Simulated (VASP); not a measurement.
# Na2Pd (P-3m1) in VASP: reference runs

Reference runs on Na2Pd: the cell as given and a disturbed copy.

Everything below comes from runs of VASP 6.6.1. Logs are shortened: lines on timing, memory, paths and dates and some standing lists are left out, and cuts for length are marked.

### Step 1. The structure

It takes space group P-3m1 (No. 164, trigonal). Conventional cell: a = 3.131 Å, b = 3.131 Å, c = 7.965 Å, α = 90.00°, β = 90.00°, γ = 120.00°. Na (site symmetry 3m) has 3 Pd at 2.91 Å and 6 Na at 3.13 Å as nearest neighbours. Pd (site symmetry -3m) has 6 Na at 2.91 Å and 6 Pd at 3.13 Å as nearest neighbours.

The cell was built by a generator and needn't be a form met in nature.

### Step 2. Single point, PBE

INCAR

```
SYSTEM = Na2Pd
PREC     = Accurate       ! precision mode
ENCUT    = 520            ! plane-wave cutoff, eV
EDIFF    = 1E-7           ! SCF threshold, eV
ISMEAR   = -1             ! smearing method
SIGMA    = 0.05           ! smearing width, eV
LREAL    = .FALSE.        ! projectors in reciprocal space
LASPH    = .TRUE.         ! aspherical terms in the spheres
NELM     = 60             ! most SCF steps
ALGO     = Normal         ! electronic algorithm
ISIF     = 2              ! what is computed and relaxed
LWAVE    = .FALSE.        ! write WAVECAR
LCHARG   = .TRUE.         ! write CHGCAR
GGA      = PE             ! functional
LELF     = .TRUE.         ! ELF
LVHAR    = .TRUE.       
NBANDS   = 19             ! bands
```

KPOINTS

```
Automatic mesh
0
G
  10 10 4
  0 0 0
```

POSCAR

```
Na2Pd
1.0
    3.1308400000      0.0000000000      0.0000000000
   -1.5654200000      2.7113900000      0.0000000000
    0.0000000000      0.0000000000      7.9654500000
Na Pd
2 1
Direct
    0.3333300000      0.6666700000      0.2863900000
    0.6666700000      0.3333300000      0.7136100000
    0.0000000000      0.0000000000      0.0000000000
```

Potentials or basis: VASP PAW PBE potentials, release 64 (Na_pv, Pd).

Command:

```console
> cat potpaw_PBE.64/Na_pv/POTCAR potpaw_PBE.64/Pd/POTCAR > POTCAR
> mpirun -np 1 vasp_std > vasp.out
```

OUTCAR:

```text
SYSTEM = Na2Pd
   PREC = Accurate
   ENCUT = 520
   EDIFF = 1E-7
   ISMEAR = -1
   LREAL = .FALSE.
   LASPH = .TRUE.
   NELM = 60
   ISIF = 2
   GGA = PE

 ion  position               nearest neighbor table
   1  0.333  0.667  0.286-   3 2.91   3 2.91   3 2.91
   2  0.667  0.333  0.714-   3 2.91   3 2.91   3 2.91
   3  0.000  0.000  0.000-   1 2.91   2 2.91   2 2.91   1 2.91   2 2.91   1 2.91

  LATTYP: Found a hexagonal cell.
 ALAT       =     3.1308400000
 C/A-ratio  =     2.5441894188

  Lattice vectors:

 A1 = (   3.1308400000,   0.0000000000,   0.0000000000)
 A2 = (  -1.5654200000,   2.7113900000,   0.0000000000)
 A3 = (   0.0000000000,   0.0000000000,   7.9654500000)

Analysis of symmetry for initial positions (statically):
=====================================================================
 Subroutine PRICEL returns:
 Original cell was already a primitive cell.

 Routine SETGRP: Setting up the symmetry group for a
 hexagonal supercell.

 Subroutine GETGRP returns: Found  4 space group operations
 (whereof  4 operations were pure point group operations)
 out of a pool of 24 trial point group operations.

The static configuration has the point symmetry C_2h.

Analysis of symmetry for dynamics (positions and initial velocities):
=====================================================================
 Subroutine PRICEL returns:
 Original cell was already a primitive cell.

 Routine SETGRP: Setting up the symmetry group for a
 hexagonal supercell.

 Subroutine GETGRP returns: Found  4 space group operations
 (whereof  4 operations were pure point group operations)
 out of a pool of 24 trial point group operations.

The dynamic configuration has the point symmetry C_2h.

 Subroutine INISYM returns: Found  4 space group operations
 (whereof  4 operations are pure point group operations),
 and found     1 'primitive' translations

----------------------------------------------------------------------------------------

                                     Primitive cell

  volume of cell :      67.6181

  direct lattice vectors                    reciprocal lattice vectors
     3.130840000  0.000000000  0.000000000     0.319403099  0.184407260  0.000000000
    -1.565420000  2.711390000  0.000000000     0.000000000  0.368814519  0.000000000
     0.000000000  0.000000000  7.965450000     0.000000000  0.000000000  0.125542185

  length of vectors
     3.130840000  3.130842620  7.965450000     0.368814828  0.368814519  0.125542185

  position of ions in fractional coordinates (direct lattice)
     0.333330000  0.666670000  0.286390000
     0.666670000  0.333330000  0.713610000
     0.000000000  0.000000000  0.000000000

  ion indices of the primitive-cell ions
   primitive index   ion index
                 1           1
                 2           2
                 3           3

----------------------------------------------------------------------------------------

 KPOINTS: Automatic mesh

Automatic generation of k-mesh.
 Grid dimensions read from file:
 generate k-points for:   10   10    4

 Generating k-lattice:

  Cartesian coordinates                     Fractional coordinates (reciprocal lattice)
     0.031940310  0.018440726  0.000000000     0.100000000  0.000000000  0.000000000
     0.000000000  0.036881452  0.000000000     0.000000000  0.100000000  0.000000000
     0.000000000  0.000000000  0.031385546     0.000000000  0.000000000  0.250000000

  Length of vectors
     0.036881483  0.036881452  0.031385546

  Shift w.r.t. Gamma in fractional coordinates (k-lattice)
     0.000000000  0.000000000  0.000000000

 Subroutine IBZKPT returns following result:
 ===========================================

 Found    117 irreducible k-points:

 Following reciprocal coordinates:
            Coordinates               Weight
  0.000000  0.000000  0.000000      1.000000
  0.100000  0.000000  0.000000      4.000000
 -0.100000  0.100000  0.000000      2.000000
  0.200000  0.000000  0.000000      4.000000
 -0.200000  0.200000  0.000000      2.000000
  0.300000  0.000000  0.000000      4.000000
[... 16 lines left out ...]
  0.200000  0.200000  0.000000      2.000000
 -0.200000  0.400000  0.000000      4.000000
 [... further k-points ...]
   k-points           NKPTS =    117   k-points in BZ     NKDIM =    117   number of bands    NBANDS=     19
   number of dos      NEDOS =    301   number of ions     NIONS =      3
   total plane-waves  NPLWV =  34560
   dimension x,y,z NGX =    24 NGY =   24 NGZ =   60
   dimension x,y,z NGXF=    48 NGYF=   48 NGZF=  120
   ions per type =               2   1
   NGX,Y,Z   is equivalent  to a cutoff of  12.74, 12.74, 12.52 a.u.
   NGXF,Y,Z  is equivalent  to a cutoff of  25.49, 25.49, 25.05 a.u.
 SYSTEM =  Na2Pd
   PREC   = accura    normal or accurate (medium, high low for compatibility)
   ISTART =      0    job   : 0-new  1-cont  2-samecut
   ICHARG =      2    charge: 1-file 2-atom 10-const
   ISPIN  =      1    spin polarized calculation?
   LNONCOLLINEAR =      F non collinear calculations
   LSORBIT =      F    spin-orbit coupling
   LASPH  =      T    aspherical Exc in radial PAW
   ENCUT  =  520.0 eV  38.22 Ry    6.18 a.u.   5.82  5.82 14.81*2*pi/ulx,y,z
   NELM   =     60;   NELMIN=  2; NELMDL= -5     # of ELM steps
   EDIFF  = 0.1E-06   stopping-criterion for ELM
   LREAL  =      F    real-space projection
   EDIFFG = 0.1E-05   stopping-criterion for IOM
   NSW    =      0    number of steps for IOM
   IBRION =     -1    ionic relax: 0-MD 1-quasi-New 2-CG
   NFREE  =      0    steps in history (QN), initial steepest desc. (CG)
   ISIF   =      2    stress and relaxation
   ISYM   =      2    0-nonsym 1-usesym 2-fastsym
   POTIM  = 0.5000    time-step for ionic-motion
   TEBEG  =    0.0;   TEEND  =   0.0 temperature during run
   PSTRESS=    0.0 pullay stress
   NELECT =      24.0000    total number of electrons
   NUPDOWN=      -1.0000    fix difference up-down
   EMIN   =  10.00;   EMAX   =-10.00  energy-range for DOS
   EFERMI =   0.00;   METHOD = LEGACY
   ISMEAR =    -1;   SIGMA  =   0.05  broadening in eV -4-tet -1-fermi 0-gaus
   EFERMI_NEDOS =   21; number of points for ismear=-14 and -15
   IALGO  =     38    algorithm
   IMIX   =      4    mixing-type and parameters
     AMIX     =   0.40;   BMIX     =  1.00
     AMIX_MAG =   1.60;   BMIX_MAG =  1.00
  volume/ion in A,a.u.               =      22.54       152.10
  Fermi-wavevector in a.u.,A,eV,Ry     =   1.159109  2.190398 18.279878  1.343533
  Thomas-Fermi vector in A             =   2.295705
   LORBIT       =      0    0 simple, 1 ext, 2 COOP (PROOUT), +10 PAW based schemes
   GGA     = PE    functional components
   LHFCALC =     F    Hartree Fock is set to
   AEXX    =    0.0000 exact exchange contribution
   IVDW    =     0    specifies the selected vdW correction
   LEPSILON=     F    determine dielectric tensor
   LRPA    =     F    only Hartree local field effects (RPA)
 non-spin polarized calculation
  energy-cutoff  :      520.00
  volume of cell :       67.62
 maximum number of plane-waves:      1842
   NGX = 11   NGY = 11   NGZ = 29

 number of electron      24.0000015 magnetization

 Free energy of the ion-electron system (eV)
  ---------------------------------------------------
  ext. energy  EPLUGINS =         0.00000000
  ---------------------------------------------------
  free energy    TOTEN  =        -7.71731965 eV

  energy without entropy =       -7.70768538  energy(sigma->0) =       -7.71250251

 E-fermi :   2.7705     XC(G=0):  -8.7350

 val. band max:        2.6617915826   @ k =   0.3000   0.1000   0.5000
 cond. band min:       2.7721979047   @ k =  -0.4000   0.3000   0.5000
 fundamental gap:      0.1104063221
 Fermi energy:         2.7705497957

 k-point     1 :       0.0000    0.0000    0.0000
  band No.  band energies     occupation
      1     -21.5241      2.00000
      2     -21.5056      2.00000
      3     -21.5056      2.00000
      4     -21.5046      2.00000
      5     -21.5046      2.00000
      6     -21.5036      2.00000
[... 11 lines left out ...]
     18      17.1655      0.00000
     19      17.3209      0.00000

 k-point     2 :       0.1000    0.0000    0.0000
  band No.  band energies     occupation
      1     -21.5214      2.00000
      2     -21.5205      2.00000
      3     -21.5194      2.00000
      4     -21.5089      2.00000
      5     -21.5079      2.00000
      6     -21.5017      2.00000
[... 11 lines left out ...]
     18      16.1047      0.00000
     19      16.5279      0.00000

 k-point     3 :      -0.1000    0.1000    0.0000
  band No.  band energies     occupation
      1     -21.5214      2.00000
      2     -21.5205      2.00000
      3     -21.5194      2.00000
      4     -21.5089      2.00000
      5     -21.5079      2.00000
      6     -21.5017      2.00000
[... 11 lines left out ...]
     18      16.1046      0.00000
     19      16.5279      0.00000

 k-point     4 :       0.2000    0.0000    0.0000
  band No.  band energies     occupation
      1     -21.5596      2.00000
      2     -21.5587      2.00000
      3     -21.5177      2.00000
      4     -21.5165      2.00000
      5     -21.5131      2.00000
      6     -21.4969      2.00000
[... 11 lines left out ...]
     18      13.7608      0.00000
     19      14.6116      0.00000

 k-point     5 :      -0.2000    0.2000    0.0000
  band No.  band energies     occupation
      1     -21.5596      2.00000
      2     -21.5587      2.00000
      3     -21.5177      2.00000
      4     -21.5165      2.00000
      5     -21.5131      2.00000
      6     -21.4969      2.00000
[... 11 lines left out ...]
     18      13.7608      0.00000
     19      14.6116      0.00000

 k-point     6 :       0.3000    0.0000    0.0000
  band No.  band energies     occupation
      1     -21.6077      2.00000
      2     -21.6059      2.00000
      3     -21.5285      2.00000
      4     -21.5271      2.00000
      5     -21.5030      2.00000
      6     -21.4913      2.00000
[... 11 lines left out ...]
     18      11.6653      0.00000
     19      11.8195      0.00000

 k-point     7 :      -0.3000    0.3000    0.0000
  band No.  band energies     occupation
      1     -21.6077      2.00000
      2     -21.6059      2.00000
      3     -21.5285      2.00000
      4     -21.5271      2.00000
      5     -21.5030      2.00000
      6     -21.4913      2.00000
[... 11 lines left out ...]
     18      11.6653      0.00000
     19      11.8195      0.00000

 k-point     8 :       0.4000    0.0000    0.0000
  band No.  band energies     occupation
      1     -21.6463      2.00000
      2     -21.6437      2.00000
      3     -21.5372      2.00000
      4     -21.5357      2.00000
      5     -21.4943      2.00000
      6     -21.4874      2.00000
[... 256 lines left out ...]
 k-point    20 :       0.4000    0.1000    0.0000
  band No.  band energies     occupation
      1     -21.6526      2.00000
      2     -21.6499      2.00000
      3     -21.5489      2.00000
      4     -21.5474      2.00000
      5     -21.4907      2.00000
      6     -21.4861      2.00000
[... 11 lines left out ...]
     18      11.8881      0.00000
     19      12.0101      0.00000

 k-point    21 :      -0.1000    0.5000    0.0000
  band No.  band energies     occupation
      1     -21.6525      2.00000
      2     -21.6499      2.00000
      3     -21.5489      2.00000
      4     -21.5474      2.00000
      5     -21.4907      2.00000
      6     -21.4861      2.00000
[... 11 lines left out ...]
     18      11.8880      0.00000
     19      12.0101      0.00000

 k-point    22 :       0.5000    0.4000    0.0000
  band No.  band energies     occupation
      1     -21.6526      2.00000
      2     -21.6499      2.00000
      3     -21.5489      2.00000
      4     -21.5474      2.00000
      5     -21.4907      2.00000
      6     -21.4861      2.00000
[... 11 lines left out ...]
     18      11.8881      0.00000
     19      12.0101      0.00000

 k-point    23 :       0.2000    0.2000    0.0000
  band No.  band energies     occupation
      1     -21.6153      2.00000
      2     -21.6139      2.00000
      3     -21.5477      2.00000
      4     -21.5465      2.00000
      5     -21.4982      2.00000
      6     -21.4888      2.00000
[... 11 lines left out ...]
     18      10.9439      0.00000
     19      11.8411      0.00000

 k-point    24 :      -0.2000    0.4000    0.0000
  band No.  band energies     occupation
      1     -21.6153      2.00000
      2     -21.6139      2.00000
      3     -21.5477      2.00000
      4     -21.5465      2.00000
      5     -21.4982      2.00000
      6     -21.4888      2.00000
[... 11 lines left out ...]
     18      10.9439      0.00000
     19      11.8411      0.00000

 [... further k-points ...]
[... 5 lines left out ...]
  --------------------------------------------------------------------------------------
  -------------------------------------------------------------------------------------
  Total        0.1257720      0.1256892     -0.1987673     -0.0000720     -0.0000174      0.0000302
  in kB        2.9801046      2.9781414     -4.7096901     -0.0017059     -0.0004126      0.0007153
  external PRESSURE =       0.4161853 kB  Pullay stress =       0.0000000 kB

 VOLUME and BASIS-vectors are now :
 -----------------------------------------------------------------------------
  energy-cutoff  :      520.00
  volume of cell :       67.62
      direct lattice vectors                 reciprocal lattice vectors
     3.130840000  0.000000000  0.000000000     0.319403099  0.184407260  0.000000000
    -1.565420000  2.711390000  0.000000000     0.000000000  0.368814519  0.000000000
     0.000000000  0.000000000  7.965450000     0.000000000  0.000000000  0.125542185

 POSITION                                       TOTAL-FORCE (eV/Angst)
 -----------------------------------------------------------------------------------
     -0.00002      1.80760      2.28123         0.000008     -0.000005      0.018914
      1.56544      0.90379      5.68422        -0.000008      0.000005     -0.018914
      0.00000      0.00000      0.00000        -0.000000      0.000000      0.000000
 -----------------------------------------------------------------------------------
    total drift:                                0.000000      0.000000      0.000000

  FREE ENERGIE OF THE ION-ELECTRON SYSTEM (eV)
  ---------------------------------------------------
  free  energy   TOTEN  =        -7.7173196461 eV

  energy  without entropy=       -7.7076853752  energy(sigma->0) =       -7.71250251
```

It took 88 s on 1 thread of Intel Xeon Platinum 8488C (Sapphire Rapids), shared host; peak memory 0.27 GiB.

Results:

| Item | Value |
| --- | --- |
| Free energy | -7.7173 eV |
| Pressure | 0.0 GPa |
| Largest force | 0.019 eV/Å |
| Band gap on the k mesh | none (metal or under the smearing width) |

Forces in eV/Å, atoms in the order of the input:
```
Na   0.000  0.000  0.019
Na   0.000  0.000 -0.019
Pd   0.000  0.000  0.000
```

Stress tensor (GPa, compression positive):
```
 0.30  0.00  0.00
 0.00  0.30  0.00
 0.00  0.00 -0.47
```

### Step 3. Single point, PBE (atoms moved at random, drawn with an rms of 0.05 Å)

INCAR

```
ALGO = Normal ; EDIFF = 1E-7
ENCUT = 520 ; GGA = PE
ISIF = 2 ; ISMEAR = -1
LASPH = T ; LCHARG = T
LELF = T ; LREAL = F
LVHAR = T ; LWAVE = F
NBANDS = 19 ; NELM = 80
PREC = Accurate ; SIGMA = 0.05
```

KPOINTS

```
k-points
0
Gamma
  10 10 4
```

POSCAR

```
Na2Pd
1.0
    3.1308400000      0.0000000000      0.0000000000
   -1.5654200000      2.7113900000      0.0000000000
    0.0000000000      0.0000000000      7.9654500000
Na Pd
2 1
Direct
    0.3417470000      0.6843210000      0.2886100000
    0.6586750000      0.3150790000      0.7140930000
    0.0087890000      0.0002750000     -0.0039630000
```

Potentials or basis: VASP PAW PBE potentials, release 64 (Na_pv, Pd).

Command:

```console
> cat potpaw_PBE.64/Na_pv/POTCAR potpaw_PBE.64/Pd/POTCAR > POTCAR
> mpirun -np 1 vasp_std > vasp.out
```

Run time: 2.5 min. Hardware: 1 thread of Intel Xeon Platinum 8488C (Sapphire Rapids), shared host; peak memory 0.36 GiB.

The run converged. Its results:

| Quantity | Value |
| --- | --- |
| Free energy | -7.7127 eV |
| Pressure | 0.0 GPa |
| Largest force | 0.159 eV/Å |
| Band gap on the k mesh | none (metal or under the smearing width) |

Forces in eV/Å, atoms in the order of the input:
```
Na   0.012 -0.019 -0.070
Na   0.013  0.025 -0.087
Pd  -0.025 -0.006  0.157
```

Stress tensor (GPa, compression positive):
```
 0.41  0.00  0.00
 0.00  0.08 -0.20
 0.00 -0.20 -0.53
```

Levels at points of the mesh, in eV from the Fermi level:
| k point | band 8 | band 9 | band 10 | band 11 | band 12 | band 13 | band 14 | band 15 | band 16 | band 17 |
| --- | --- | --- | --- | --- | --- | --- | --- | --- | --- | --- |
| (0.00, 0.00, 0.00) | -2.86 | -1.60 | -1.60 | -1.40 | -1.18 | -0.92 | -0.91 | 5.12 | 6.76 | 14.36 |
| (0.50, 0.00, 0.00) | -2.44 | -1.66 | -1.19 | -0.18 | 1.09 | 1.97 | 3.05 | 3.37 | 4.10 | 5.46 |
| (0.00, 0.50, 0.00) | -2.44 | -1.65 | -1.19 | -0.18 | 1.05 | 2.00 | 3.07 | 3.40 | 4.13 | 5.38 |
| (0.50, 0.50, 0.00) | -2.44 | -1.66 | -1.19 | -0.18 | 1.09 | 1.96 | 3.05 | 3.37 | 4.10 | 5.46 |
| (0.00, 0.00, 0.50) | -3.08 | -2.49 | -1.60 | -1.60 | -0.92 | -0.91 | 1.11 | 2.43 | 9.70 | 12.21 |
| (0.50, 0.00, 0.50) | -2.45 | -1.64 | -1.19 | -0.18 | 1.30 | 1.76 | 2.49 | 3.09 | 5.43 | 6.68 |
| (0.00, 0.50, 0.50) | -2.45 | -1.63 | -1.19 | -0.18 | 1.27 | 1.82 | 2.43 | 3.13 | 5.49 | 6.62 |
| (0.50, 0.50, 0.50) | -2.45 | -1.64 | -1.19 | -0.18 | 1.30 | 1.76 | 2.50 | 3.09 | 5.43 | 6.68 |
